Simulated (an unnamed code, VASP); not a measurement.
# NiCl2 (2H NiCl2 monolayer) in two plane-wave programs, part 3 of 3

Wanted: the spread between two codes on one cell, functional and k mesh. Of the first pair: The structure shown is the end of the unnamed-code relaxation below.

VASP 6.6.1 and the unnamed code.

So far: The structure; the unnamed code: relaxation, PBE, DFT+U; VASP: single point, PBE, DFT+U, cell relaxed in part, pair 1; Differences; What the set-up changes; VASP: single point, PBE, DFT+U, start cell, pair 2.

## Step 7: VASP: single point, PBE, DFT+U, start cell, pair 2 (continued)

Level of this step: PBE, DFT+U (Ni d 3 eV), spin-polarised from a ferromagnetic start; plane waves and PAW (Ni, Cl) (VASP).

Numbers of over 12 decimals in the logs are rounded to 6 here.

OUTCAR, selected parts (step 7):

```text
  Total       12.6546750     12.6546752      6.7968907      0.0000000      0.0000000     -0.0000000
  in kB      177.2798741    177.2798764     95.2179269      0.0000000      0.0000000     -0.0000000
  external PRESSURE =     149.9258925 kB  Pullay stress =       0.0000000 kB

 POSITION                                       TOTAL-FORCE (eV/Angst)
 -----------------------------------------------------------------------------------
      0.00000      0.00000      7.96500         0.000000     -0.000000     -0.000000
     -0.00000      1.66233      9.42856         0.000000      0.000000      2.331285
     -0.00000      1.66233      6.50144        -0.000000      0.000000     -2.331285
 -----------------------------------------------------------------------------------
    total drift:                                0.000000      0.000000     -0.000000

  FREE ENERGIE OF THE ION-ELECTRON SYSTEM (eV)
  ---------------------------------------------------
  free  energy   TOTEN  =        -7.2523894458 eV

  energy  without entropy=       -7.2477833301  energy(sigma->0) =       -7.25008639

 magnetization (x)
# of ion       s       p       d       tot
------------------------------------------
    1       -0.003  -0.004   1.367   1.360
    2        0.014   0.245   0.000   0.259
    3        0.014   0.245   0.000   0.259
--------------------------------------------------
tot          0.026   0.486   1.367   1.878

[... 3 further parts left out ...]
[key lines of the parts left out:]
E-fermi :  -0.2485
```

The gap is under twice the smearing width, so the edge states are partly filled and the run can't tell a small gap from a semimetal.

## Step 8: Comparison

What differs besides the data sets and the points named for the pairs above, as far as they apply: the data sets hold 32 valence electrons in the unnamed code (on its default PAW (the set named soft_2) files) and 24 in VASP; the cutoff is 420 eV in the unnamed code and 520 eV in VASP. Total energies have different zeros and are not compared.

Forces (eV/Å; atoms numbered as in POSCAR):

```csv
atom,"unnamed code x, y, z","VASP x, y, z"
Ni1,"0.000, 0.000, 0.000","0.000, 0.000, 0.000"
Cl2,"0.000, 0.000, 2.666","0.000, 0.000, 2.331"
Cl3,"0.000, 0.000, -2.666","0.000, 0.000, -2.331"
```

The forces differ by 158 meV/Å r.m.s., which is 14.3 % of the r.m.s. force of 1.099 eV/Å (both taken over all components). Moments aren't recorded for both runs of this pair, so they may hold unlike magnetic states. Where the cell holds vacuum, a pressure given here is an average over it and none of the material.

## Step 9: unnamed code: relaxation, PBE, DFT+U

This run makes the geometry at which the two programs are then compared.

The structure compared here is the end of the unnamed-code relaxation.

This is the run of step 6 again, met here at its other cell.

## Step 10: VASP: single point, PBE, DFT+U, cell relaxed in part, pair 3

The same cell, functional, mesh and smearing now go to VASP, with its own data sets.

The input, INCAR:

```
SYSTEM = NiCl2
PREC = Accurate
ENCUT = 600
EDIFF = 1E-06
NELM = 200
ISMEAR = -1
SIGMA = 0.05
LREAL = .FALSE.
ALGO = Normal
GGA = PE
NBANDS = 21
ISPIN = 2
MAGMOM = 1.54 0.19 0.19
LDAU = .TRUE.
LDAUTYPE = 2
LDAUL = 2 -1
LDAUU = 3 0
LDAUJ = 0 0
LDAUPRINT = 1
LASPH = .TRUE.
LMAXMIX = 4
LORBIT = 11
LWAVE = .FALSE.
LCHARG = .FALSE.
ISIF = 2
GGA_COMPAT = .FALSE.
```

The input, POSCAR:

```
NiCl2
1.0
    3.3876701717      0.0000000000      0.0000000000
   -1.6938350858      2.9338084283      0.0000000000
    0.0000000000      0.0000000000     15.9300000000
Ni Cl
1 2
Direct
    0.0000000000      0.0000000000      0.5000000000
    0.3333333333      0.6666666667      0.5943261330
    0.3333333333      0.6666666667      0.4056738670
```

The input, KPOINTS:

```
Automatic mesh
0
Gamma
7 7 1
0 0 0
```

The projector-augmented-wave data sets are Ni and Cl (PBE family, release 64).

Run with:

```
mpirun -np 1 vasp_std
```

The log of the run:

```text
[... set-up lines as in an earlier step ...]
 entering main loop
       N       E                     dE             d eps       ncg     rms          rms(c)
DAV:   1     0.193327238022E+03    0.19333E+03   -0.98901E+03   672   0.102E+03
DAV:   2     0.195207054666E+02   -0.17381E+03   -0.16329E+03   822   0.224E+02
DAV:   3    -0.849936527255E+01   -0.28020E+02   -0.27533E+02   833   0.970E+01
DAV:   4    -0.930619417467E+01   -0.80683E+00   -0.80528E+00   847   0.196E+01
[...]
DAV:  20    -0.909813860778E+01   -0.42233E-05   -0.47822E-07   660   0.838E-03    0.123E-03
DAV:  21    -0.909814088585E+01   -0.22781E-05   -0.33332E-07   672   0.290E-03    0.806E-04
DAV:  22    -0.909814114724E+01   -0.26140E-06   -0.31424E-08   732   0.226E-03
   1 F= -.90981411E+01 E0= -.90981400E+01  d E =-.226691E-05  mag=     2.0001
```

OUTCAR, selected parts (step 10):

```text
  Total       -0.2246639     -0.2246639     -0.2298627     -0.0000000      0.0000000     -0.0000000
  in kB       -2.2735012     -2.2735012     -2.3261110     -0.0000000      0.0000000     -0.0000000
  external PRESSURE =      -2.2910378 kB  Pullay stress =       0.0000000 kB

 POSITION                                       TOTAL-FORCE (eV/Angst)
 -----------------------------------------------------------------------------------
      0.00000      0.00000      7.96500         0.000000     -0.000000      0.000000
     -0.00000      1.95587      9.46762        -0.000000     -0.000000     -0.072479
     -0.00000      1.95587      6.46238         0.000000      0.000000      0.072479
 -----------------------------------------------------------------------------------
    total drift:                                0.000001     -0.000000     -0.000000

  FREE ENERGIE OF THE ION-ELECTRON SYSTEM (eV)
  ---------------------------------------------------
  free  energy   TOTEN  =        -9.0981411472 eV

  energy  without entropy=       -9.0981388803  energy(sigma->0) =       -9.09814001

[... 3 parts as in an earlier step ...]

[... 1 further part left out ...]
[key lines of the parts left out:]
E-fermi :  -2.8205
```

## Step 11: Comparison

What differs besides the data sets and the points named for the pairs above, as far as they apply: the data sets hold 32 valence electrons in the unnamed code (on its default PAW (the set named soft_2) files) and 24 in VASP. Total energies have different zeros and are not compared.

Both answers:

```csv
quantity,unnamed code,VASP,difference
pressure (GPa),0.00,-0.23,+0.23
total moment (μB),2.00,2.00,0.00
moment on Ni1 (μB),1.54,1.55,-0.01
moment on Cl2 (μB),0.19,0.18,+0.01
moment on Cl3 (μB),0.19,0.18,+0.01
```

Forces (eV/Å; atoms numbered as in POSCAR):

```csv
atom,"unnamed code x, y, z","VASP x, y, z"
Ni1,"0.000, 0.000, 0.000","0.000, 0.000, 0.000"
Cl2,"0.000, 0.000, 0.001","0.000, 0.000, -0.072"
Cl3,"0.000, 0.000, -0.001","0.000, 0.000, 0.072"
```

The forces differ by 35 meV/Å r.m.s., where the r.m.s. force is 0.000 eV/Å in the unnamed code and 0.034 eV/Å in VASP: the atoms lie near their places of rest in the unnamed code, so a percentage would say little (all taken over all components). Where the cell holds vacuum, a pressure given here is an average over it and none of the material.

## Step 12: What came out

- r.m.s. force difference (single point, PBE, DFT+U, cell relaxed in part, pair 1): 35 meV/Å
- r.m.s. force difference (single point, PBE, DFT+U, start cell, pair 2): 14 % of the r.m.s. force
- r.m.s. force difference (single point, PBE, DFT+U, cell relaxed in part, pair 3): 35 meV/Å

In words: The r.m.s. force difference is 14 % of the r.m.s. force (single point, PBE, DFT+U, start cell, pair 2). The data sets hold unlike numbers of valence electrons (32 in the unnamed code and 24 in VASP), so part of the differences may come from the potentials. Single point, PBE, DFT+U, cell relaxed in part, pair 1, VASP with the data sets Ni_sv_GW and Cl and a cutoff of 590 eV: r.m.s. force difference goes from 35 to 12 meV/Å. What causes the difference of the single point, PBE, DFT+U, start cell, pair 2 pair stays open here. What causes the difference of the single point, PBE, DFT+U, cell relaxed in part, pair 3 pair stays open here. Pairs 1 and 3 hold one cell, so they aren't independent. How closely two codes agree says nothing of how well the functional describes the real material.

[Lines on the potential files, build, host, timing and source positions are cut from VASP's logs without a mark.]

[Logs are printed without paths, hosts, clocks, repeated set-up lines and the standing remarks that a program may print on its own settings, such as how far it seeks lower states.]

[Hosts, paths, dates, database ids (printed as entryN), source tags and the programs' standing remarks are cut or masked in the printed files.]

[VASP runs that did not converge can be left out without a line of their own.]
